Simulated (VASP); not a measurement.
These are HSE06 screened hybrid, VASP's PBE PAW potentials (set 64) (plane waves; VASP) values and carry that method's errors.

VASP input:

INCAR:
```
! general
SYSTEM   = C63
PREC     = Normal
ENCUT    = 400   ! plane-wave cut-off (eV)
LREAL    = Auto   ! projection in real space or not
LASPH    = T
ISYM     = 0
NELECT   = 254.0

! electronic loop
EDIFF    = 1E-5
NELM     = 50   ! most electronic steps
NELMIN   = 4
ALGO     = Normal   ! blocked Davidson

! smearing
ISMEAR   = 0   ! Gaussian
SIGMA    = 0.05   ! width (eV)

! functional
GGA      = PE
LHFCALC  = T
AEXX     = 0.25
HFSCREEN = 0.2   ! 1/Angstrom
PRECFOCK = Fast

! ions
ISIF     = 0

! output
LWAVE    = F
LCHARG   = F
```

### POSCAR
```
C63
1
    7.1465551589     0.0000000000     0.0000000000
    0.0000000000     7.1465551589     0.0000000000
    0.0000000000     0.0000000000     7.1465551589
C
63
Direct
  0.4999896026   0.9994749416   0.9994079270
  0.6243621090   0.1240478248   0.1234511066
  0.7489180651   0.2505206320   0.9982212079
  0.8753918455   0.3750699189   0.1234828911
  0.7497348772   0.9989261383   0.2495396517
  0.8770467339   0.1224037633   0.3752143350
  0.9999932354   0.9994455437   0.9994269806
  0.1255677849   0.1250637279   0.1245942992
  0.2510945675   0.2504995995   0.0006631425
  0.3766535286   0.3760911893   0.1272956251
  0.5000242078   0.4994378475   0.9994450919
  0.6233319681   0.6227832670   0.1272994616
  0.7489077114   0.7483613030   0.0006765481
  0.8743962950   0.8738616306   0.1246285731
  0.2502406231   0.9999851925   0.2494847216
  0.3751926660   0.1248366448   0.3751675980
  0.5024810361   0.2514974160   0.2536856349
  0.6377052476   0.3617734852   0.3687522809
  0.7479948912   0.4969740399   0.2536788731
  0.8746528965   0.6242843356   0.3751896089
  0.5000034754   0.9994405050   0.4994049351
  0.6247984537   0.1248319151   0.6237210907
  0.7515964057   0.2478753216   0.4966729976
  0.8746878717   0.3746463782   0.6237739532
  0.7497704164   0.9999873599   0.7492959652
  0.8744223608   0.1250554301   0.8742676244
  0.9999756668   0.4994442389   0.9994161944
  0.1245645968   0.6238337949   0.1234024964
  0.2510894986   0.7483310318   0.9981500009
  0.3755952167   0.8748810770   0.1233887610
  0.0004950530   0.2496922255   0.2495486324
  0.1253456201   0.3746617569   0.3751564516
  0.2519634921   0.5019673178   0.2535708119
  0.3622051539   0.6371992785   0.3685339047
  0.4974907539   0.7474786142   0.2535924236
  0.6247750630   0.8740808036   0.3751633887
  0.0000061387   0.9994704799   0.4993721516
  0.1229495777   0.1223763405   0.6236309010
  0.2484104674   0.2478657159   0.5022203632
  0.3623035164   0.3617317612   0.6302057534
  0.6378254730   0.6371754321   0.6302684934
  0.7515936004   0.7510326517   0.5022447963
  0.8770789162   0.8765607616   0.6236203279
  0.2502583571   0.9989163333   0.7492634912
  0.3755903534   0.1240636331   0.8753805998
  0.4975264097   0.2514779162   0.7452243971
  0.6233702058   0.3760899788   0.8715978138
  0.7480703892   0.5019446497   0.7452964442
  0.8754169657   0.6238464248   0.8754193052
  0.9994819649   0.7492288365   0.2495264225
  0.1229181512   0.8765362419   0.3751729022
  0.0000248011   0.4994533999   0.4994427061
  0.1253996145   0.6242253552   0.6236669298
  0.2484235000   0.7510362483   0.4965810312
  0.3752379492   0.8740562397   0.6236545677
  0.9995272771   0.2496812632   0.7493443083
  0.1246232920   0.3750493343   0.8754010301
  0.2520306396   0.4969610079   0.7452178670
  0.3766875780   0.6227899186   0.8715852696
  0.5025396676   0.7474227651   0.7452300568
  0.6243994827   0.8748642320   0.8753792521
  0.0005323806   0.7492069073   0.7492713917
  0.1256283399   0.8738436811   0.8742162357
```

**KPOINTS**
```
Automatic
0
Gamma
1 1 1
```

POTCAR, in this order: C (PBE.64 set). Program: vasp_gam. Read from the step before: WAVECAR.

What VASP printed:

OSZICAR:
```
       N       E                     dE             d eps       ncg     rms          rms(c)
DAV:   1    -0.630922294811E+03   -0.63092E+03   -0.83700E+00   318   0.807E+00    0.400E+00
DAV:   2    -0.630942321609E+03   -0.20027E-01   -0.13795E-01   357   0.950E-01    0.241E+00
DAV:   3    -0.630924716740E+03    0.17605E-01   -0.24058E-02   366   0.379E-01    0.131E+00
DAV:   4    -0.630919245247E+03    0.54715E-02   -0.61718E-03   348   0.242E-01    0.721E-01
DAV:   5    -0.630917883591E+03    0.13617E-02   -0.61894E-03   357   0.178E-01    0.380E-01
DAV:   6    -0.630917671667E+03    0.21192E-03   -0.13759E-03   342   0.109E-01    0.225E-01
DAV:   7    -0.630917298927E+03    0.37274E-03   -0.28079E-03   384   0.126E-01    0.119E-01
DAV:   8    -0.630917571682E+03   -0.27276E-03   -0.97156E-04   360   0.586E-02    0.106E-01
DAV:   9    -0.630917276545E+03    0.29514E-03   -0.12057E-03   324   0.994E-02    0.346E-02
DAV:  10    -0.630917525234E+03   -0.24869E-03   -0.94514E-04   375   0.370E-02    0.773E-02
DAV:  11    -0.630917333075E+03    0.19216E-03   -0.46533E-04   333   0.775E-02    0.211E-02
DAV:  12    -0.630917465086E+03   -0.13201E-03   -0.85357E-04   375   0.403E-02    0.585E-02
DAV:  13    -0.630917386908E+03    0.78178E-04   -0.22322E-04   324   0.577E-02    0.299E-02
DAV:  14    -0.630917422607E+03   -0.35699E-04   -0.63047E-04   348   0.434E-02    0.393E-02
DAV:  15    -0.630917418630E+03    0.39763E-05   -0.11885E-04   297   0.382E-02    0.325E-02
DAV:  16    -0.630917402771E+03    0.15859E-04   -0.38704E-04   339   0.409E-02    0.226E-02
DAV:  17    -0.630917430400E+03   -0.27629E-04   -0.90604E-05   288   0.224E-02    0.311E-02
DAV:  18    -0.630917398927E+03    0.31473E-04   -0.19404E-04   306   0.355E-02    0.927E-03
DAV:  19    -0.630917429733E+03   -0.30805E-04   -0.95408E-05   258   0.125E-02    0.272E-02
DAV:  20    -0.630917403562E+03    0.26171E-04   -0.76975E-05   288   0.285E-02    0.432E-03
DAV:  21    -0.630917423722E+03   -0.20160E-04   -0.99585E-05   303   0.119E-02    0.219E-02
DAV:  22    -0.630917409994E+03    0.13728E-04   -0.31418E-05   279   0.218E-02    0.882E-03
DAV:  23    -0.630917417885E+03   -0.78911E-05   -0.83831E-05   315   0.143E-02
   1 F= -.63091742E+03 E0= -.63091742E+03  d E =-.103700E-14
```

### OUTCAR
```
------------------------ aborting loop because EDIFF is reached ----------------------------------------
  volume of cell :      365.00
      direct lattice vectors                 reciprocal lattice vectors
     7.146555159  0.000000000  0.000000000     0.139927556  0.000000000  0.000000000
     0.000000000  7.146555159  0.000000000     0.000000000  0.139927556  0.000000000
     0.000000000  0.000000000  7.146555159     0.000000000  0.000000000  0.139927556
 POSITION                                       TOTAL-FORCE (eV/Angst)
 -----------------------------------------------------------------------------------
      3.57320      7.14280      7.14232        -0.001459     -0.004021     -0.007886
      4.46204      0.88651      0.88225        -0.003663      0.004033      0.023709
      5.35218      1.79036      7.13384         0.010302     -0.009881      0.004591
      6.25604      2.68046      0.88248        -0.005103      0.005476      0.020616
      5.35802      7.13888      1.78335         0.012052      0.021396     -0.005041
      6.26786      0.87477      2.68149         0.000278     -0.000778      0.020526
      7.14651      7.14259      7.14246         0.003108     -0.004543     -0.004870
      0.89738      0.89377      0.89042         0.007538      0.000302      0.012785
      1.79446      1.79021      0.00474        -0.012310      0.000671     -0.006296
      2.69178      2.68776      0.90973         0.003609      0.008349      0.012962
      3.57345      3.56926      7.14259        -0.004657     -0.005416     -0.003227
      4.45468      4.45075      0.90975        -0.000543      0.002152      0.016534
      5.35211      5.34821      0.00483         0.014381      0.012802     -0.008180
      6.24892      6.24510      0.89066        -0.004370     -0.001208      0.004143
      1.78836      7.14645      1.78296        -0.013125     -0.019650     -0.003164
      2.68134      0.89215      2.68116         0.011069      0.021598      0.022092
      3.59101      1.79734      1.81298        -0.019447     -0.077228     -0.082254
      4.55740      2.58543      2.63531         0.015816     -0.013819      0.100464
      5.34559      3.55165      1.81293         0.073870      0.022839     -0.078912
      6.25076      4.46148      2.68131        -0.024953     -0.013541      0.022723
      3.57330      7.14256      3.56902        -0.000278      0.001757      0.003799
      4.46516      0.89212      4.45746        -0.009094      0.022585     -0.028372
      5.37133      1.77145      3.54950         0.053126     -0.052536      0.008084
      6.25101      2.67743      4.45783        -0.027339      0.014955     -0.033522
      5.35828      7.14646      5.35488         0.012344     -0.021626      0.009422
      6.24911      0.89372      6.24800        -0.004642      0.001571     -0.006071
      7.14638      3.56931      7.14238         0.005666     -0.001782     -0.000188
      0.89021      4.45826      0.88190         0.004058     -0.006631      0.022267
      1.79442      5.34799      7.13333        -0.012933      0.019724      0.007134
      2.68421      6.25239      0.88180         0.011739     -0.007245      0.027267
      0.00354      1.78444      1.78341        -0.016782     -0.008722     -0.010513
      0.89579      2.67754      2.68108         0.027005      0.013177      0.025599
      1.80067      3.58734      1.81216        -0.069842     -0.027918     -0.072797
      2.58852      4.55378      2.63375        -0.002969      0.017149      0.114641
      3.55535      5.34190      1.81231         0.017555      0.063211     -0.077610
      4.46499      6.24667      2.68113        -0.005029     -0.020559      0.023909
      0.00004      7.14277      3.56879        -0.002816     -0.001302      0.007073
      0.87867      0.87457      4.45681        -0.000577      0.003028     -0.024201
      1.77528      1.77139      3.58915        -0.048407     -0.051000      0.000060
      2.58922      2.58514      4.50380        -0.017319     -0.017048     -0.107918
      4.55825      4.55361      4.50425         0.001923      0.005141     -0.110882
      5.37131      5.36730      3.58932         0.058320      0.059626     -0.009021
      6.26809      6.26439      4.45674        -0.000128     -0.007436     -0.022097
      1.78849      7.13881      5.35465        -0.010432      0.019885      0.012329
      2.68418      0.88663      6.25596         0.012525      0.002677     -0.021423
      3.55560      1.79720      5.32579         0.012923     -0.074937      0.081398
      4.45495      2.68775      6.22892        -0.001954      0.010098     -0.015751
      5.34613      3.58718      5.32630         0.064388     -0.025997      0.072683
      6.25622      4.45835      6.25623        -0.004357      0.000061     -0.023656
      7.14285      5.35441      1.78325         0.018094      0.006710     -0.007605
      0.87844      6.26421      2.68119         0.008202     -0.001277      0.023433
      0.00018      3.56937      3.56929        -0.002333     -0.004583     -0.002805
      0.89618      4.46106      4.45707         0.021782     -0.001199     -0.022366
      1.77537      5.36732      3.54884        -0.056858      0.051725      0.004891
      2.68166      6.24649      4.45698         0.005775     -0.023342     -0.022617
      7.14318      1.78436      5.35523         0.015886     -0.014360      0.002577
      0.89063      2.68031      6.25610         0.003331      0.009911     -0.018621
      1.80115      3.55156      5.32574        -0.070984      0.018683      0.079867
      2.69202      4.45080      6.22883         0.003232     -0.006001     -0.020297
      3.59143      5.34150      5.32583        -0.030317      0.075993      0.077054
      4.46231      6.25227      6.25595        -0.002209     -0.001842     -0.015198
      0.00380      5.35425      5.35471        -0.018955      0.012705      0.014758
      0.89781      6.24497      6.24763        -0.003715     -0.002560     -0.006027
 -----------------------------------------------------------------------------------
    total drift:                               -0.006902      0.026683      0.020575
  FREE ENERGIE OF THE ION-ELECTRON SYSTEM (eV)
  ---------------------------------------------------
  free  energy   TOTEN  =      -630.9174178851 eV

  energy  without entropy=     -630.9174178851  energy(sigma->0) =     -630.91741789

  exchange ACFDT corr.  =         0.00000000  see jH, gK, PRB 81, 115126
```
(Selected blocks of OUTCAR.)

The cell is charged, with a uniform compensating background. The supercell is sampled at Γ alone, which is coarse: total energies, pressure and levels can be off, energies of defects by several tenths of an eV.

The cell is a supercell with a defect, built from C (diamond): vac_C, charge -2. The cell's shape comes from a PBE relaxation. The run is not spin-polarised, so no state with unpaired spins was tried.
